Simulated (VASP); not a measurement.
Computed with PBE GGA, VASP's PBE PAW potentials (set 64) (plane waves; VASP 6.6.1).

A VASP calculation is set up with these files.

**INCAR**
```
SYSTEM=CdSe
PREC=Accurate; ENCUT=400; LREAL=.False.
LASPH=.True.
EDIFF=1E-6; NELM=100; ALGO=Normal
LMAXMIX=4
ISMEAR=0; SIGMA=0.05
GGA=PE
IBRION=2; NSW=40; ISIF=3
EDIFFG=-0.01
LWAVE=.False.; LCHARG=.False.
```

KPOINTS:
```
kpoints
0
G
 6 6 6
0 0 0
```

### POSCAR
```
CdSe
1
    0.0000000000     3.0250000000     3.0250000000
    3.0250000000     0.0000000000     3.0250000000
    3.0250000000     3.0250000000     0.0000000000
Cd Se
1 1
Direct
 -0.0115702479   0.0115702479   0.0280991736
  0.2500000000   0.2500000000   0.2500000000
```

POTCAR, in this order: Cd Se (PBE.64 set). Program: vasp_std.

Output of the run:

File OSZICAR:
```
       N       E                     dE             d eps       ncg     rms          rms(c)
DAV:   1     0.931284663866E+02    0.93128E+02   -0.77516E+03  2944   0.101E+03
DAV:   2    -0.205542487298E+01   -0.95184E+02   -0.91716E+02  3432   0.268E+02
DAV:   3    -0.575935888905E+01   -0.37039E+01   -0.36970E+01  3332   0.554E+01
DAV:   4    -0.577623628879E+01   -0.16877E-01   -0.16876E-01  3342   0.371E+00
DAV:   5    -0.577634084040E+01   -0.10455E-03   -0.10455E-03  3307   0.263E-01    0.690E+00
DAV:   6    -0.541629583557E+01    0.36005E+00   -0.67288E-01  4039   0.111E+01    0.529E+00
DAV:   7    -0.539280815958E+01    0.23488E-01   -0.17758E-01  3287   0.324E+00    0.221E+00
DAV:   8    -0.539352018269E+01   -0.71202E-03   -0.17182E-02  3062   0.197E+00    0.260E-01
DAV:   9    -0.539361514750E+01   -0.94965E-04   -0.22162E-03  3392   0.733E-01    0.576E-02
DAV:  10    -0.539368235799E+01   -0.67210E-04   -0.24742E-04  3037   0.236E-01    0.459E-02
DAV:  11    -0.539372684931E+01   -0.44491E-04   -0.76358E-05  2962   0.691E-02    0.133E-02
DAV:  12    -0.539372652579E+01    0.32352E-06   -0.64578E-06  3627   0.396E-02
   1 F= -.53937265E+01 E0= -.53937265E+01  d E =-.539373E+01
       N       E                     dE             d eps       ncg     rms          rms(c)
DAV:   1    -0.716898545574E+01   -0.17753E+01   -0.58796E+01  3062   0.939E+01    0.134E+01
DAV:   2    -0.571507384376E+01    0.14539E+01   -0.41289E+00  3107   0.316E+01    0.468E+00
DAV:   3    -0.551280484914E+01    0.20227E+00   -0.37333E-01  3292   0.698E+00    0.413E+00
DAV:   4    -0.546424167285E+01    0.48563E-01   -0.64927E-02  3187   0.230E+00    0.103E+00
DAV:   5    -0.546247065210E+01    0.17710E-02   -0.51289E-03  3317   0.752E-01    0.206E-01
DAV:   6    -0.546257690893E+01   -0.10626E-03   -0.60487E-04  3232   0.222E-01    0.754E-02
DAV:   7    -0.546262588197E+01   -0.48973E-04   -0.57675E-05  3372   0.597E-02    0.150E-02
DAV:   8    -0.546263265983E+01   -0.67779E-05   -0.46979E-06  3252   0.182E-02    0.612E-03
DAV:   9    -0.546263464106E+01   -0.19812E-05   -0.21208E-06  3244   0.105E-02    0.158E-03
DAV:  10    -0.546263481657E+01   -0.17551E-06   -0.21810E-07  2231   0.305E-03
   2 F= -.54626348E+01 E0= -.54626348E+01  d E =-.689083E-01
       N       E                     dE             d eps       ncg     rms          rms(c)
DAV:   1    -0.563738428361E+01   -0.17475E+00   -0.50134E+00  3127   0.252E+01    0.287E+00
DAV:   2    -0.549169603299E+01    0.14569E+00   -0.43349E-01  3187   0.967E+00    0.944E-01
DAV:   3    -0.547545216958E+01    0.16244E-01   -0.41651E-02  3217   0.212E+00    0.761E-01
DAV:   4    -0.547355493025E+01    0.18972E-02   -0.36355E-03  3202   0.598E-01    0.142E-01
DAV:   5    -0.547349206683E+01    0.62863E-04   -0.37572E-04  3392   0.266E-01    0.678E-02
DAV:   6    -0.547350780310E+01   -0.15736E-04   -0.70894E-05  3287   0.102E-01    0.210E-02
DAV:   7    -0.547350941195E+01   -0.16088E-05   -0.43601E-06  3432   0.170E-02    0.374E-03
DAV:   8    -0.547350980684E+01   -0.39489E-06   -0.65670E-07  2181   0.103E-02
   3 F= -.54735098E+01 E0= -.54735098E+01  d E =-.797833E-01
       N       E                     dE             d eps       ncg     rms          rms(c)
DAV:   1    -0.547919609642E+01   -0.56867E-02   -0.88961E-01  2922   0.760E+00    0.390E-01
DAV:   2    -0.547723218470E+01    0.19639E-02   -0.12191E-02  3437   0.123E+00    0.160E-01
DAV:   3    -0.547666161137E+01    0.57057E-03   -0.10575E-03  3282   0.344E-01    0.105E-01
DAV:   4    -0.547658507079E+01    0.76541E-04   -0.14562E-04  3402   0.126E-01    0.263E-02
DAV:   5    -0.547658329600E+01    0.17748E-05   -0.13894E-05  3267   0.439E-02    0.113E-02
DAV:   6    -0.547658422208E+01   -0.92608E-06   -0.19198E-06  2291   0.157E-02
   4 F= -.54765842E+01 E0= -.54765842E+01  d E =-.307442E-02
       N       E                     dE             d eps       ncg     rms          rms(c)
DAV:   1    -0.548381759207E+01   -0.72343E-02   -0.18538E+00  2927   0.110E+01    0.561E-01
DAV:   2    -0.547967537915E+01    0.41422E-02   -0.25534E-02  3447   0.178E+00    0.232E-01
DAV:   3    -0.547846786517E+01    0.12075E-02   -0.22398E-03  3302   0.501E-01    0.152E-01
DAV:   4    -0.547830548786E+01    0.16238E-03   -0.30707E-04  3392   0.184E-01    0.376E-02
DAV:   5    -0.547830089676E+01    0.45911E-05   -0.28774E-05  3267   0.635E-02    0.166E-02
DAV:   6    -0.547830260085E+01   -0.17041E-05   -0.43665E-06  3232   0.231E-02    0.609E-03
DAV:   7    -0.547830263144E+01   -0.30593E-07   -0.37222E-07  1901   0.566E-03
   5 F= -.54783026E+01 E0= -.54783026E+01  d E =-.479282E-02
       N       E                     dE             d eps       ncg     rms          rms(c)
DAV:   1    -0.548836828195E+01   -0.10066E-01   -0.91914E-01  2947   0.802E+00    0.517E-01
DAV:   2    -0.548278127523E+01    0.55870E-02   -0.12990E-02  3452   0.149E+00    0.249E-01
DAV:   3    -0.548077193299E+01    0.20093E-02   -0.30586E-03  3347   0.559E-01    0.125E-01
DAV:   4    -0.548060335357E+01    0.16858E-03   -0.48596E-04  3422   0.229E-01    0.410E-02
DAV:   5    -0.548059923487E+01    0.41187E-05   -0.30164E-05  3182   0.603E-02    0.168E-02
DAV:   6    -0.548060013361E+01   -0.89874E-06   -0.42241E-06  3232   0.237E-02
   6 F= -.54806001E+01 E0= -.54806001E+01  d E =-.229750E-02
       N       E                     dE             d eps       ncg     rms          rms(c)
DAV:   1    -0.551246163806E+01   -0.31862E-01   -0.36511E+00  2957   0.160E+01    0.103E+00
DAV:   2    -0.549062101172E+01    0.21841E-01   -0.52003E-02  3437   0.296E+00    0.498E-01
DAV:   3    -0.548276767670E+01    0.78533E-02   -0.11451E-02  3347   0.106E+00    0.248E-01
DAV:   4    -0.548204704146E+01    0.72064E-03   -0.19150E-03  3427   0.446E-01    0.837E-02
DAV:   5    -0.548203385369E+01    0.13188E-04   -0.13371E-04  3147   0.118E-01    0.299E-02
DAV:   6    -0.548203833503E+01   -0.44813E-05   -0.12570E-05  3322   0.356E-02    0.111E-02
DAV:   7    -0.548203960188E+01   -0.12668E-05   -0.14372E-06  2594   0.106E-02    0.270E-03
DAV:   8    -0.548203989346E+01   -0.29158E-06   -0.29993E-07  2171   0.414E-03
   7 F= -.54820399E+01 E0= -.54820399E+01  d E =-.373726E-02
       N       E                     dE             d eps       ncg     rms          rms(c)
DAV:   1    -0.548282840624E+01   -0.78880E-03   -0.89857E-02  2947   0.249E+00    0.155E-01
DAV:   2    -0.548229654365E+01    0.53186E-03   -0.12063E-03  3467   0.447E-01    0.765E-02
DAV:   3    -0.548210044305E+01    0.19610E-03   -0.31464E-04  3317   0.181E-01    0.375E-02
DAV:   4    -0.548208921469E+01    0.11228E-04   -0.46764E-05  3457   0.725E-02    0.126E-02
DAV:   5    -0.548208907840E+01    0.13629E-06   -0.24296E-06  2634   0.185E-02
   8 F= -.54820891E+01 E0= -.54820891E+01  d E =-.378645E-02
       N       E                     dE             d eps       ncg     rms          rms(c)
DAV:   1    -0.548546219602E+01   -0.33730E-02   -0.95266E-02  3087   0.356E+00    0.418E-01
DAV:   2    -0.548263098128E+01    0.28312E-02   -0.76461E-03  3262   0.130E+00    0.146E-01
DAV:   3    -0.548225730561E+01    0.37368E-03   -0.84349E-04  3272   0.311E-01    0.117E-01
DAV:   4    -0.548221112713E+01    0.46178E-04   -0.91804E-05  3302   0.980E-02    0.212E-02
DAV:   5    -0.548221106327E+01    0.63868E-07   -0.10691E-05  3367   0.441E-02    0.712E-03
DAV:   6    -0.548221148567E+01   -0.42241E-06   -0.17224E-06  1916   0.180E-02
   9 F= -.54822115E+01 E0= -.54822115E+01  d E =-.122407E-03
```

OUTCAR:
```
------------------------ aborting loop because EDIFF is reached ----------------------------------------
  FORCE on cell =-STRESS in cart. coord.  units (eV):
  Direction    XX          YY          ZZ          XY          YZ          ZX
  --------------------------------------------------------------------------------------
  Total        0.0199604      0.0104539      0.0092914     -0.0044398      0.0054952      0.0008592
  in kB        0.5402134      0.2829268      0.2514642     -0.1201609      0.1487235      0.0232545
  external PRESSURE =       0.3582015 kB  Pullay stress =       0.0000000 kB
  volume of cell :       59.20
      direct lattice vectors                 reciprocal lattice vectors
    -0.001153690  3.093874344  3.094679300    -0.161759691  0.161547740  0.161569237
     3.090138686 -0.001699490  3.095480545     0.161734192 -0.161489580  0.161507869
     3.089175768  3.093541904 -0.000313081     0.161865926  0.161600249 -0.161497872
  FREE ENERGIE OF THE ION-ELECTRON SYSTEM (eV)
  ---------------------------------------------------
  free  energy   TOTEN  =        -5.4822114857 eV

  energy  without entropy=       -5.4822114857  energy(sigma->0) =       -5.48221149

 reached required accuracy - stopping structural energy minimisation
```
(Selected blocks of OUTCAR.)

### CONTCAR
```
CdSe
   1.00000000000000
    -0.0011536899314275    3.0938743437921072    3.0946793001856703
     3.0901386863086655   -0.0016994904754428    3.0954805453720486
     3.0891757677868559    3.0935419041427683   -0.0003130813757058
  Cd              Se
     1     1
Direct
     0.9940343151972152    0.0055379632868457    0.0142759329897369
     0.2443954369027813    0.2560322846131579    0.2638232406102607
```

**OUTCAR**
```
 val. band max:        0.5585142660   @ k =   0.0000   0.0000   0.0000

 cond. band min:       1.0528610470   @ k =   0.0000   0.0000   0.0000


 Fermi energy:         0.8186413003

 k-point     1 :       0.0000    0.0000    0.0000
  band No.  band energies     occupation
      1     -11.7663      2.00000
      2      -7.2214      2.00000
      3      -7.2207      2.00000
      4      -7.2193      2.00000
      5      -6.8987      2.00000
      6      -6.8984      2.00000
      7       0.5516      2.00000
      8       0.5530      2.00000
      9       0.5585      2.00000
     10       1.0529      0.00000
     11       6.4763      0.00000
     12       6.4797      0.00000
     13       6.4830      0.00000

 k-point     2 :       0.1667    0.0000    0.0000
  band No.  band energies     occupation
      1     -11.6848      2.00000
      2      -7.1962      2.00000
      3      -7.1947      2.00000
      4      -7.1393      2.00000
      5      -6.8996      2.00000
      6      -6.8994      2.00000
      7      -1.0903      2.00000
      8       0.3610      2.00000
      9       0.3687      2.00000
     10       2.3583      0.00000
     11       6.2212      0.00000
     12       6.7810      0.00000
     13       6.7857      0.00000

 k-point     3 :       0.0000    0.1667    0.0000
  band No.  band energies     occupation
      1     -11.6849      2.00000
      2      -7.1963      2.00000
      3      -7.1947      2.00000
      4      -7.1393      2.00000
      5      -6.8996      2.00000
      6      -6.8994      2.00000
      7      -1.0915      2.00000
      8       0.3624      2.00000
      9       0.3689      2.00000
     10       2.3588      0.00000
     11       6.2196      0.00000
     12       6.7841      0.00000
     13       6.7854      0.00000

 k-point     4 :       0.0000    0.0000    0.1667
  band No.  band energies     occupation
      1     -11.6849      2.00000
      2      -7.1967      2.00000
      3      -7.1959      2.00000
...
```

Energy and stress use the plane-wave basis of the starting cell.

The compound is CdSe in the zinc blende structure, whereas wurtzite is the usual form. In the starting cell atoms are displaced from their ideal sites. This run relaxes it.
